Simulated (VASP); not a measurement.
Level of theory: PBEsol GGA, VASP's PBE PAW potentials (set 64) (plane waves; VASP).

Input for VASP

INCAR:
```
# general
SYSTEM =Li2Se
PREC   =Accurate
ENCUT  =520
LREAL  =F
LASPH  =T

# electronic loop
EDIFF  =1E-6   # SCF stop (eV)
NELM   =100   # most electronic steps
ALGO   =Normal
LMAXMIX=4

# smearing
ISMEAR =0   # Gaussian
SIGMA  =0.05   # width (eV)

# functional
GGA    =PS   # PBEsol

# ions
IBRION =2
NSW    =60   # most ionic steps
ISIF   =3
EDIFFG =-0.02   # ionic stop

# output
LWAVE  =F
LCHARG =F
```

**POSCAR**
```
Li2Se
1.0
  0.0000000000   2.9854506505   2.9854506505
  2.9854506505   0.0000000000   2.9854506505
  2.9854506505   2.9854506505   0.0000000000
Li Se
2 1
Cartesian
  1.4927253252   1.4927253252   1.4927253252
  4.4781759758   4.4781759758   4.4781759758
  2.9854506505   0.0000000000   2.9854506505
```

File KPOINTS:
```
Automatic mesh
0
Gamma
  6 6 6
0 0 0
```

POTCAR, in this order: Li_sv Se (PBE.64 set). Program: vasp_std.

The run wrote:

File OSZICAR:
```
       N       E                     dE             d eps       ncg     rms          rms(c)
DAV:   1     0.354176012389E+02    0.35418E+02   -0.57637E+03   320   0.117E+03
DAV:   2    -0.602463325330E+01   -0.41442E+02   -0.39530E+02   414   0.191E+02
DAV:   3    -0.115226326082E+02   -0.54980E+01   -0.54758E+01   540   0.526E+01
DAV:   4    -0.117634444749E+02   -0.24081E+00   -0.24073E+00   482   0.118E+01
DAV:   5    -0.117662612349E+02   -0.28168E-02   -0.28167E-02   484   0.133E+00    0.275E+00
DAV:   6    -0.115797354148E+02    0.18653E+00   -0.31487E-01   344   0.244E+00    0.168E+00
DAV:   7    -0.115555951786E+02    0.24140E-01   -0.15059E-01   446   0.186E+00    0.686E-01
DAV:   8    -0.115587020203E+02   -0.31068E-02   -0.17244E-02   412   0.991E-01    0.194E-01
DAV:   9    -0.115586416765E+02    0.60344E-04   -0.12159E-03   458   0.196E-01    0.995E-02
DAV:  10    -0.115588070759E+02   -0.16540E-03   -0.24637E-04   360   0.115E-01    0.390E-02
DAV:  11    -0.115588068981E+02    0.17781E-06   -0.15870E-05   410   0.334E-02    0.189E-02
DAV:  12    -0.115588085270E+02   -0.16289E-05   -0.83043E-06   360   0.190E-02    0.706E-03
DAV:  13    -0.115588081924E+02    0.33457E-06   -0.91939E-07   246   0.812E-03
   1 F= -.11558808E+02 E0= -.11558808E+02  d E =-.115588E+02
       N       E                     dE             d eps       ncg     rms          rms(c)
DAV:   1    -0.115607533067E+02   -0.19448E-02   -0.26269E-02   326   0.117E+00    0.223E-01
DAV:   2    -0.115596928108E+02    0.10605E-02   -0.40601E-03   406   0.480E-01    0.124E-01
DAV:   3    -0.115594559691E+02    0.23684E-03   -0.83892E-04   340   0.166E-01    0.537E-02
DAV:   4    -0.115594453246E+02    0.10645E-04   -0.42734E-05   516   0.476E-02    0.192E-02
DAV:   5    -0.115594440873E+02    0.12373E-05   -0.87431E-06   614   0.219E-02    0.905E-03
DAV:   6    -0.115594436035E+02    0.48378E-06   -0.78075E-07   178   0.101E-02
   2 F= -.11559444E+02 E0= -.11559444E+02  d E =-.635411E-03
```

OUTCAR:
```
------------------------ aborting loop because EDIFF is reached ----------------------------------------
  FORCE on cell =-STRESS in cart. coord.  units (eV):
  Direction    XX          YY          ZZ          XY          YZ          ZX
  --------------------------------------------------------------------------------------
  Total       -0.0578934     -0.0578934     -0.0578934     -0.0000000     -0.0000000      0.0000000
  in kB       -1.7543076     -1.7543076     -1.7543076     -0.0000000     -0.0000000      0.0000000
  external PRESSURE =      -1.7543076 kB  Pullay stress =       0.0000000 kB
  volume of cell :       52.87
      direct lattice vectors                 reciprocal lattice vectors
    -0.000000000  2.978982601  2.978982601    -0.167842538  0.167842538  0.167842538
     2.978982601 -0.000000000  2.978982601     0.167842538 -0.167842538  0.167842538
     2.978982601  2.978982601 -0.000000000     0.167842538  0.167842538 -0.167842538
 POSITION                                       TOTAL-FORCE (eV/Angst)
 -----------------------------------------------------------------------------------
      1.48949      1.48949      1.48949        -0.000000     -0.000000     -0.000000
      4.46847      4.46847      4.46847         0.000000      0.000000      0.000000
      2.97898      5.95797      2.97898        -0.000000     -0.000000     -0.000000
 -----------------------------------------------------------------------------------
    total drift:                               -0.000000     -0.000000      0.000000
  FREE ENERGIE OF THE ION-ELECTRON SYSTEM (eV)
  ---------------------------------------------------
  free  energy   TOTEN  =       -11.5594436035 eV

  energy  without entropy=      -11.5594436035  energy(sigma->0) =      -11.55944360

 reached required accuracy - stopping structural energy minimisation
```
(Selected blocks of OUTCAR.)

**CONTCAR**
```
Li2Se
   1.00000000000000
    -0.0000000000000000    2.9789826006528513    2.9789826006528513
     2.9789826006528513   -0.0000000000000000    2.9789826006528513
     2.9789826006528513    2.9789826006528513   -0.0000000000000000
  Li              Se
     2     1
Direct
     0.2500000000000000    0.2500000000000000    0.2500000000000000
     0.7500000000000000    0.7500000000000000    0.7500000000000000
     1.0000000000000000    0.0000000000000000    1.0000000000000000
```

The compound is Li2Se in the antifluorite structure. This run relaxes it. Symmetry was kept, so distortions that lower it aren't found. The start is the result of an earlier pass.
